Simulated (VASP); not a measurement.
# free-standing square Fe monolayer, spacing 2.394 A: magnetic orders, part 3 of 4

Is free-standing square Fe monolayer, spacing 2.394 A a ferromagnet or an antiferromagnet at this level?

VASP 6.6.1, plane waves and PAW; the level of theory is named at each step.

Still holding for the runs below: The magnetic state follows from one typed start and may not be the lowest. A U on the itinerant d states of such a compound is hard to justify; it moves the bands at the Fermi level and favours large moments.

So far, largest spin moment in the PAW sphere (μB): step 2 (relax in the ferromagnetic state) 3.28.

## 4. Magnetic order, start order AFM 1, signs +--+

This step: PBE, DFT+U (Fe d 4 eV), spin-polarised, from moments of both signs; plane waves and PAW (Fe) (VASP 6.6.1).

Input file INCAR:

```
SYSTEM = Fe
PREC = Normal
ENCUT = 350
EDIFF = 1E-06
NELM = 150
ISMEAR = 1
SIGMA = 0.05
LREAL = .FALSE.
ALGO = Normal
GGA = PE
NBANDS = 30
ISPIN = 2
MAGMOM = 3 -3 -3 3
LDAU = .TRUE.
LDAUTYPE = 2
LDAUL = 2
LDAUU = 4
LDAUJ = 0
LDAUPRINT = 1
LASPH = .TRUE.
LMAXMIX = 4
LORBIT = 11
LWAVE = .FALSE.
LCHARG = .TRUE.
KPAR = 2
AMIX = 0.2
BMIX = 1E-04
AMIX_MAG = 0.8
BMIX_MAG = 1E-04
```

Input file POSCAR:

```
Fe
1.0
    4.7880000000      0.0000000000      0.0000000000
    0.0000000000      4.7880000000      0.0000000000
    0.0000000000      0.0000000000     14.0000000000
Fe
4
Direct
    0.0000000000      0.0000000000      0.5000000000
    0.0000000000      0.5000000000      0.5000000000
    0.5000000000      0.0000000000      0.5000000000
    0.5000000000      0.5000000000      0.5000000000
```

Input file KPOINTS:

```
Automatic mesh
0
Gamma
5 5 1
0 0 0
```

The projector-augmented-wave data sets are Fe (PBE family, release 64).

Run with:

```console
mpirun -np 2 vasp_std
```

Output:

```text
[... set-up lines as in an earlier step ...]
 entering main loop
       N       E                     dE             d eps       ncg     rms          rms(c)
DAV:   1     0.180898901095E+03    0.18090E+03   -0.86553E+03   720   0.611E+02
DAV:   2    -0.410660788260E+01   -0.18501E+03   -0.16884E+03   720   0.202E+02
DAV:   3    -0.140940795618E+02   -0.99875E+01   -0.96376E+01   856   0.647E+01
DAV:   4    -0.142680162497E+02   -0.17394E+00   -0.17279E+00   808   0.966E+00
DAV:   5    -0.142707337268E+02   -0.27175E-02   -0.27168E-02   952   0.100E+00    0.212E+01
DAV:   6    -0.131367919631E+02    0.11339E+01   -0.10734E+01   894   0.433E+01    0.122E+01
DAV:   7    -0.137196495120E+02   -0.58286E+00   -0.16325E+00   872   0.106E+01    0.802E+00
DAV:   8    -0.143791119820E+02   -0.65946E+00   -0.20087E+00  1058   0.807E+00    0.608E+00
DAV:   9    -0.147403364607E+02   -0.36122E+00   -0.16590E-01   956   0.384E+00    0.404E+00
DAV:  10    -0.150056961024E+02   -0.26536E+00   -0.11504E-01   924   0.297E+00    0.177E+00
DAV:  11    -0.150718958527E+02   -0.66200E-01   -0.31393E-02   840   0.191E+00    0.609E-01
DAV:  12    -0.150748941128E+02   -0.29983E-02   -0.65558E-03   872   0.639E-01    0.350E-01
DAV:  13    -0.150775002930E+02   -0.26062E-02   -0.15024E-03   912   0.385E-01    0.150E-01
DAV:  14    -0.150784239506E+02   -0.92366E-03   -0.67742E-04   922   0.202E-01    0.616E-02
DAV:  15    -0.150784959956E+02   -0.72045E-04   -0.11035E-04   932   0.773E-02    0.344E-02
DAV:  16    -0.150785085873E+02   -0.12592E-04   -0.17516E-05   784   0.450E-02    0.183E-02
DAV:  17    -0.150785021450E+02    0.64424E-05   -0.47710E-06   972   0.226E-02    0.106E-02
DAV:  18    -0.150785072438E+02   -0.50989E-05   -0.12314E-06   726   0.131E-02    0.424E-03
DAV:  19    -0.150785075705E+02   -0.32673E-06   -0.38861E-07   520   0.638E-03
   1 F= -.15078508E+02 E0= -.15077444E+02  d E =-.318957E-02  mag=    -0.0000
```

The job ended after 30 s (2 MPI ranks of Intel Xeon Platinum 8259CL at 2.50GHz (Skylake/Cascade Lake), shared host; peak memory 0.45 GiB; 58 s of CPU time).

From OUTCAR (step 4):

```text
The static configuration has the point symmetry D_4h.

 Found      6 irreducible k-points:

   NELECT =      32.0000    total number of electrons

atom =   1  type =  1  l = 2

 onsite density matrix

spin component  1

  0.9237 -0.0000  0.0000  0.0000 -0.0000
 -0.0000  0.9340  0.0000 -0.0000  0.0000
  0.0000  0.0000  0.9491  0.0000 -0.0000
  0.0000 -0.0000  0.0000  0.9340  0.0000
 -0.0000  0.0000 -0.0000  0.0000  0.9349

spin component  2

  0.0695  0.0000 -0.0000  0.0000  0.0000
  0.0000  0.1555 -0.0000  0.0000 -0.0000
 -0.0000 -0.0000  0.0290 -0.0000  0.0000
  0.0000  0.0000 -0.0000  0.1555  0.0000
  0.0000 -0.0000  0.0000  0.0000  0.9040

 occupancies and eigenvectors

  o =  0.0290  v =  0.0000  0.0000  0.0000  0.0000  0.0000  0.0000  0.0000  1.0000  0.0000 -0.0000      0.0000  0.0000  0.0000  0.0000  0.0000  0.0000  0.0000  0.0000  0.0000  0.0000
  o =  0.0695  v =  0.0000  0.0000  0.0000  0.0000  0.0000  1.0000  0.0000  0.0000  0.0000  0.0000      0.0000  0.0000  0.0000  0.0000  0.0000  0.0000  0.0000  0.0000  0.0000  0.0000
  o =  0.1555  v =  0.0000  0.0000  0.0000  0.0000  0.0000  0.0000  0.9882 -0.0000 -0.1535 -0.0000      0.0000  0.0000  0.0000  0.0000  0.0000  0.0000  0.0000  0.0000  0.0000  0.0000
  o =  0.1555  v =  0.0000  0.0000  0.0000  0.0000  0.0000  0.0000  0.1535 -0.0000  0.9882 -0.0000      0.0000  0.0000  0.0000  0.0000  0.0000  0.0000  0.0000  0.0000  0.0000  0.0000
  o =  0.9040  v =  0.0000  0.0000  0.0000  0.0000  0.0000  0.0000  0.0000  0.0000 -0.0000  1.0000      0.0000  0.0000  0.0000  0.0000  0.0000  0.0000  0.0000  0.0000  0.0000  0.0000
  o =  0.9237  v =  1.0000  0.0000  0.0000  0.0000  0.0000  0.0000  0.0000  0.0000  0.0000  0.0000      0.0000  0.0000  0.0000  0.0000  0.0000  0.0000  0.0000  0.0000  0.0000  0.0000
  o =  0.9340  v =  0.0000  0.9961  0.0000 -0.0887 -0.0000  0.0000  0.0000  0.0000  0.0000  0.0000      0.0000  0.0000  0.0000  0.0000  0.0000  0.0000  0.0000  0.0000  0.0000  0.0000
  o =  0.9340  v =  0.0000 -0.0887 -0.0000 -0.9961  0.0000  0.0000  0.0000  0.0000  0.0000  0.0000      0.0000  0.0000  0.0000  0.0000  0.0000  0.0000  0.0000  0.0000  0.0000  0.0000
  o =  0.9349  v =  0.0000  0.0000  0.0000  0.0000  1.0000  0.0000  0.0000  0.0000  0.0000  0.0000      0.0000  0.0000  0.0000  0.0000  0.0000  0.0000  0.0000  0.0000  0.0000  0.0000
  o =  0.9491  v =  0.0000  0.0000 -1.0000 -0.0000  0.0000  0.0000  0.0000  0.0000  0.0000  0.0000      0.0000  0.0000  0.0000  0.0000  0.0000  0.0000  0.0000  0.0000  0.0000  0.0000

atom =   2  type =  1  l = 2

 onsite density matrix

spin component  1

  0.0695  0.0000  0.0000 -0.0000  0.0000
  0.0000  0.1555 -0.0000  0.0000 -0.0000
  0.0000 -0.0000  0.0290  0.0000  0.0000
 -0.0000  0.0000  0.0000  0.1555 -0.0000
  0.0000 -0.0000  0.0000 -0.0000  0.9040

spin component  2

  0.9237 -0.0000 -0.0000 -0.0000 -0.0000
 -0.0000  0.9340  0.0000 -0.0000  0.0000
 -0.0000  0.0000  0.9491 -0.0000 -0.0000
 -0.0000 -0.0000 -0.0000  0.9340  0.0000
 -0.0000  0.0000 -0.0000  0.0000  0.9349

 occupancies and eigenvectors

  o =  0.0290  v =  0.0000 -0.0000  1.0000 -0.0000 -0.0000  0.0000  0.0000  0.0000  0.0000  0.0000      0.0000  0.0000  0.0000  0.0000  0.0000  0.0000  0.0000  0.0000  0.0000  0.0000
  o =  0.0695  v =  1.0000  0.0000  0.0000  0.0000  0.0000  0.0000  0.0000  0.0000  0.0000  0.0000      0.0000  0.0000  0.0000  0.0000  0.0000  0.0000  0.0000  0.0000  0.0000  0.0000
  o =  0.1555  v =  0.0000 -0.1850 -0.0000 -0.9827  0.0000  0.0000  0.0000  0.0000  0.0000  0.0000      0.0000  0.0000  0.0000  0.0000  0.0000  0.0000  0.0000  0.0000  0.0000  0.0000
  o =  0.1555  v =  0.0000  0.9827  0.0000 -0.1850 -0.0000  0.0000  0.0000  0.0000  0.0000  0.0000      0.0000  0.0000  0.0000  0.0000  0.0000  0.0000  0.0000  0.0000  0.0000  0.0000
  o =  0.9040  v =  0.0000  0.0000  0.0000 -0.0000  1.0000  0.0000  0.0000  0.0000  0.0000  0.0000      0.0000  0.0000  0.0000  0.0000  0.0000  0.0000  0.0000  0.0000  0.0000  0.0000
  o =  0.9237  v =  0.0000  0.0000  0.0000  0.0000  0.0000  1.0000  0.0000  0.0000  0.0000  0.0000      0.0000  0.0000  0.0000  0.0000  0.0000  0.0000  0.0000  0.0000  0.0000  0.0000
  o =  0.9340  v =  0.0000  0.0000  0.0000  0.0000  0.0000  0.0000  0.4792  0.0000  0.8777  0.0000      0.0000  0.0000  0.0000  0.0000  0.0000  0.0000  0.0000  0.0000  0.0000  0.0000
  o =  0.9340  v =  0.0000  0.0000  0.0000  0.0000  0.0000  0.0000 -0.8777 -0.0000  0.4792 -0.0000      0.0000  0.0000  0.0000  0.0000  0.0000  0.0000  0.0000  0.0000  0.0000  0.0000
  o =  0.9349  v =  0.0000  0.0000  0.0000  0.0000  0.0000  0.0000  0.0000 -0.0000 -0.0000 -1.0000      0.0000  0.0000  0.0000  0.0000  0.0000  0.0000  0.0000  0.0000  0.0000  0.0000
  o =  0.9491  v =  0.0000  0.0000  0.0000  0.0000  0.0000  0.0000 -0.0000  1.0000 -0.0000 -0.0000      0.0000  0.0000  0.0000  0.0000  0.0000  0.0000  0.0000  0.0000  0.0000  0.0000

atom =   3  type =  1  l = 2

 onsite density matrix

spin component  1

  0.0695  0.0000  0.0000  0.0000  0.0000
  0.0000  0.1555 -0.0000  0.0000  0.0000
  0.0000 -0.0000  0.0290 -0.0000  0.0000
  0.0000  0.0000 -0.0000  0.1555 -0.0000
  0.0000  0.0000  0.0000 -0.0000  0.9040

spin component  2

  0.9237 -0.0000 -0.0000  0.0000 -0.0000
 -0.0000  0.9340 -0.0000 -0.0000 -0.0000
 -0.0000 -0.0000  0.9491  0.0000 -0.0000
  0.0000 -0.0000  0.0000  0.9340 -0.0000
[...]
o =  0.9491  v =  0.0000  0.0000  0.0000  0.0000  0.0000  0.0000 -0.0000 -1.0000  0.0000  0.0000      0.0000  0.0000  0.0000  0.0000  0.0000  0.0000  0.0000  0.0000  0.0000  0.0000

atom =   4  type =  1  l = 2

 onsite density matrix

spin component  1

  0.9237 -0.0000  0.0000 -0.0000  0.0000
 -0.0000  0.9340  0.0000  0.0000  0.0000
  0.0000  0.0000  0.9491 -0.0000 -0.0000
 -0.0000  0.0000 -0.0000  0.9340 -0.0000
  0.0000  0.0000 -0.0000 -0.0000  0.9349

spin component  2

  0.0695  0.0000 -0.0000 -0.0000 -0.0000
  0.0000  0.1555  0.0000 -0.0000 -0.0000
 -0.0000  0.0000  0.0290 -0.0000  0.0000
 -0.0000 -0.0000 -0.0000  0.1555 -0.0000
 -0.0000 -0.0000  0.0000 -0.0000  0.9040

 occupancies and eigenvectors

  o =  0.0290  v =  0.0000  0.0000  0.0000  0.0000  0.0000  0.0000 -0.0000  1.0000 -0.0000 -0.0000      0.0000  0.0000  0.0000  0.0000  0.0000  0.0000  0.0000  0.0000  0.0000  0.0000
  o =  0.0695  v =  0.0000  0.0000  0.0000  0.0000  0.0000  1.0000  0.0000  0.0000  0.0000  0.0000      0.0000  0.0000  0.0000  0.0000  0.0000  0.0000  0.0000  0.0000  0.0000  0.0000
  o =  0.1555  v =  0.0000  0.0000  0.0000  0.0000  0.0000  0.0000  0.9935  0.0000 -0.1136  0.0000      0.0000  0.0000  0.0000  0.0000  0.0000  0.0000  0.0000  0.0000  0.0000  0.0000
  o =  0.1555  v =  0.0000  0.0000  0.0000  0.0000  0.0000  0.0000  0.1136  0.0000  0.9935  0.0000      0.0000  0.0000  0.0000  0.0000  0.0000  0.0000  0.0000  0.0000  0.0000  0.0000
  o =  0.9040  v =  0.0000  0.0000  0.0000  0.0000  0.0000  0.0000  0.0000 -0.0000 -0.0000 -1.0000      0.0000  0.0000  0.0000  0.0000  0.0000  0.0000  0.0000  0.0000  0.0000  0.0000
  o =  0.9237  v =  1.0000  0.0000  0.0000  0.0000  0.0000  0.0000  0.0000  0.0000  0.0000  0.0000      0.0000  0.0000  0.0000  0.0000  0.0000  0.0000  0.0000  0.0000  0.0000  0.0000
  o =  0.9340  v =  0.0000  0.6221 -0.0000  0.7829 -0.0000  0.0000  0.0000  0.0000  0.0000  0.0000      0.0000  0.0000  0.0000  0.0000  0.0000  0.0000  0.0000  0.0000  0.0000  0.0000
  o =  0.9340  v =  0.0000  0.7829 -0.0000 -0.6221 -0.0000  0.0000  0.0000  0.0000  0.0000  0.0000      0.0000  0.0000  0.0000  0.0000  0.0000  0.0000  0.0000  0.0000  0.0000  0.0000
  o =  0.9349  v =  0.0000 -0.0000 -0.0000  0.0000 -1.0000  0.0000  0.0000  0.0000  0.0000  0.0000      0.0000  0.0000  0.0000  0.0000  0.0000  0.0000  0.0000  0.0000  0.0000  0.0000
  o =  0.9491  v =  0.0000 -0.0000 -1.0000 -0.0000  0.0000  0.0000  0.0000  0.0000  0.0000  0.0000      0.0000  0.0000  0.0000  0.0000  0.0000  0.0000  0.0000  0.0000  0.0000  0.0000

 E-fermi :  -2.8033

 spin component 1
 k-point     1 :       0.0000    0.0000    0.0000
  band No.  band energies     occupation
    ...
     10      -7.9230      1.00000
     11      -7.7173      1.00000
     12      -6.3640      1.00000
     13      -3.6069      1.00000
     14      -3.1018      1.00000
     15      -2.3555     -0.00000
     16      -2.3553     -0.00000
     17      -2.1307     -0.00000
     18      -2.1283     -0.00000
     19      -1.7870      0.00000
    ...

 k-point     2 :       0.2000    0.0000    0.0000
  band No.  band energies     occupation
    ...
     11      -7.7730      1.00000
     12      -6.2973      1.00000
     13      -3.9647      1.00000
     14      -3.6724      1.00000
     15      -3.0632      1.00000
     16      -2.2954     -0.00000
     17      -2.2720     -0.00000
     18      -2.1015     -0.00000
     19      -1.8236     -0.00000
     20      -1.6753      0.00000
    ...

 k-point     3 :       0.4000    0.0000    0.0000
  band No.  band energies     occupation
    ...
     11      -7.1206      1.00000
     12      -6.1088      1.00000
     13      -5.3111      1.00000
     14      -4.8261      1.00000
     15      -2.9198      1.00239
     16      -2.6369     -0.00001
     17      -2.0292     -0.00000
     18      -2.0216     -0.00000
     19      -1.9155     -0.00000
     20      -1.6921      0.00000
    ...

 k-point     4 :       0.2000    0.2000    0.0000
  band No.  band energies     occupation
    ...
     12      -6.2416      1.00000
     13      -4.2484      1.00000
     14      -3.6435      1.00000
     15      -3.3454      1.00000
     16      -3.0706      1.00000
     17      -2.4742     -0.00000
     18      -2.0493     -0.00000
     19      -1.8109     -0.00000
     20      -1.6874      0.00000
     21      -1.5756      0.00000
    ...

  Total        6.1271843      6.1271843     -0.2538279      0.0000000      0.0000000      0.0000000
  in kB       30.5868821     30.5868821     -1.2671080      0.0000000      0.0000000      0.0000000
  external PRESSURE =      19.9688854 kB  Pullay stress =       0.0000000 kB

 POSITION                                       TOTAL-FORCE (eV/Angst)
 -----------------------------------------------------------------------------------
      0.00000      0.00000      7.00000         0.000000     -0.000000      0.000000
      0.00000      2.39400      7.00000        -0.000000      0.000000     -0.000000
      2.39400      0.00000      7.00000         0.000000     -0.000000      0.000000
      2.39400      2.39400      7.00000        -0.000000      0.000000     -0.000000
 -----------------------------------------------------------------------------------
    total drift:                                0.000000      0.000000     -0.000000

  FREE ENERGIE OF THE ION-ELECTRON SYSTEM (eV)
  ---------------------------------------------------
  free  energy   TOTEN  =       -15.0785075705 eV

  energy  without entropy=      -15.0753180001  energy(sigma->0) =      -15.07744438

 total charge
# of ion       s       p       d       tot
------------------------------------------
    1        0.525   0.387   5.973   6.884
    2        0.525   0.387   5.973   6.884
    3        0.525   0.387   5.973   6.884
    4        0.525   0.387   5.973   6.884
--------------------------------------------------
tot          2.099   1.547  23.890  27.536

 magnetization (x)
# of ion       s       p       d       tot
------------------------------------------
    1        0.082   0.058   3.359   3.499
    2       -0.082  -0.058  -3.359  -3.499
    3       -0.082  -0.058  -3.359  -3.499
    4        0.082   0.058   3.359   3.499
--------------------------------------------------
tot         -0.000   0.000   0.000  -0.000

[... 8 parts as in an earlier step ...]

[... 4 further parts left out ...]
```

This step gave:

| Property | Result |
| --- | --- |
| electronic cycles | 19 |
| free energy (TOTEN) | -15.08 eV |
| energy at zero smearing | -15.08 eV |
| Fermi energy | -2.803 eV |

Spin moment in the PAW sphere by atom:

```tsv
atom	spin moment in the PAW sphere (μB)
Fe1	3.50
Fe2	-3.50
Fe3	-3.50
Fe4	3.50
```

Spin density in the ca plane at fractional y = 0.000, with atoms of Fe within 0.2 Å of it.

Ten even steps from '0' (-4.4 e/Å³) to '9' (4.4 e/Å³), each cell a mean:
```
4444444444444444556787555444444444444444
4444444444444444555555554444444444444444
4444444444444444455555544444444444444444
4444444444444444444444444444444444444444
4444444444444444444444444444444444444444
4444444444444444443212444444444444444444
4444444444444444443002444444444444444444
4444444444444444444333444444444444444444
4444444444444444444444444444444444444444
4444444444444444444444444444444444444444
4444444444444444555555554444444444444444
4444444444444444555666555444444444444444
4444444444444444556997555444444444444444
```
Columns run along c (14.0 Å), rows up along a (4.8 Å). Atoms in or near the plane, at fractional coordinates: Fe at (0.50, 0.00), Fe at (0.50, 0.50).

Valence density in the ca plane at fractional y = 0.000, with atoms of Fe within 0.2 Å of it. It is the smooth field of the valence electrons, not physical close to the nuclei.

Ten steps, logarithmic in the rise over the least value, from '0' (0.0 e/Å³) to '9' (7.4 e/Å³), each cell a mean:
```
0000000000000000136897421000000000000000
0000000000000000124675321000000000000000
0000000000000000123443211000000000000000
0000000000000000123443211000000000000000
0000000000000000124675321000000000000000
0000000000000000136897421000000000000000
0000000000000000136998521000000000000000
0000000000000000125787421000000000000000
0000000000000000123554311000000000000000
0000000000000000123343211000000000000000
0000000000000000123554311000000000000000
0000000000000000125787421000000000000000
0000000000000000136998521000000000000000
```
Columns run along c (14.0 Å), rows up along a (4.8 Å). Atoms in or near the plane, at fractional coordinates: Fe at (0.50, 0.00), Fe at (0.50, 0.50).

The largest moment at the end is 3.50 μB, and the moments of the cell sum to 0.00 μB.

## 5. Magnetic order, start order AFM 2, signs ++--

Edit INCAR of step 4 so:

```diff
@@ -12,3 +12,3 @@
 ISPIN = 2
-MAGMOM = 3 -3 -3 3
+MAGMOM = 3 3 -3 -3
 LDAU = .TRUE.
@@ -23,3 +23,3 @@
 LWAVE = .FALSE.
-LCHARG = .TRUE.
+LCHARG = .FALSE.
 KPAR = 2
```

POSCAR is that of step 4.

KPOINTS is that of step 4.

Run with:

```console
mpirun -np 2 vasp_std
```

Output:

```text
[... set-up lines as in an earlier step ...]
 entering main loop
       N       E                     dE             d eps       ncg     rms          rms(c)
DAV:   1     0.178249689339E+03    0.17825E+03   -0.86243E+03  1080   0.611E+02
DAV:   2    -0.428752379374E+01   -0.18254E+03   -0.16645E+03  1080   0.201E+02
DAV:   3    -0.140856748533E+02   -0.97982E+01   -0.93854E+01  1274   0.643E+01
DAV:   4    -0.142604492139E+02   -0.17477E+00   -0.17317E+00  1196   0.978E+00
[...]
DAV:  26    -0.158918603065E+02    0.54158E-05   -0.73500E-06  1128   0.208E-02    0.123E-02
DAV:  27    -0.158918662502E+02   -0.59437E-05   -0.19464E-06   992   0.159E-02    0.695E-03
DAV:  28    -0.158918670615E+02   -0.81126E-06   -0.37935E-06  1426   0.225E-02
   1 F= -.15891867E+02 E0= -.15891285E+02  d E =-.174735E-02  mag=     0.0000
```

Elapsed: 56 s, on 2 MPI ranks; peak memory 0.49 GiB.

Parts of OUTCAR (step 5):

```text
  Total        5.3773761      3.9071981     -0.3467445     -0.0000000      0.0000000      0.0000000
  in kB       26.8438424     19.5047190     -1.7309471     -0.0000000      0.0000000      0.0000000
  external PRESSURE =      14.8725381 kB  Pullay stress =       0.0000000 kB

 POSITION                                       TOTAL-FORCE (eV/Angst)
 -----------------------------------------------------------------------------------
      0.00000      0.00000      7.00000         0.000000     -0.000000     -0.000000
      0.00000      2.39400      7.00000         0.000000      0.000000     -0.000000
      2.39400      0.00000      7.00000        -0.000000     -0.000000      0.000000
      2.39400      2.39400      7.00000         0.000000      0.000000      0.000000
 -----------------------------------------------------------------------------------
    total drift:                                0.000000      0.000000     -0.000000

  FREE ENERGIE OF THE ION-ELECTRON SYSTEM (eV)
  ---------------------------------------------------
  free  energy   TOTEN  =       -15.8918670615 eV

  energy  without entropy=      -15.8901197117  energy(sigma->0) =      -15.89128461

 magnetization (x)
# of ion       s       p       d       tot
------------------------------------------
    1        0.064   0.051   3.067   3.182
    2        0.064   0.051   3.067   3.182
    3       -0.064  -0.051  -3.067  -3.182
    4       -0.064  -0.051  -3.067  -3.182
--------------------------------------------------
tot          0.000  -0.000  -0.000  -0.000

[... 1 part as in an earlier step ...]

[... 2 further parts left out ...]
[key lines of the parts left out:]
E-fermi :  -2.4965
```

The largest moment at the end is 3.18 μB, and the moments of the cell sum to 0.00 μB.

(Continued in part 4 of 4.)

[Lines on the potential files, build, host, timing and source positions are cut from VASP's logs without a mark.]

[Logs are printed without paths, hosts, clocks, repeated set-up lines and the standing remarks that a program may print on its own settings, such as how far it seeks lower states.]

[Hosts, paths, dates, database ids (printed as entryN), source tags and the programs' standing remarks are cut or masked in the printed files.]

[In band tables of VASP the shares of atoms and orbitals are scaled to a sum of 1 inside the atoms' spheres.]

[Runs that stopped without an error message from VASP are left out.]
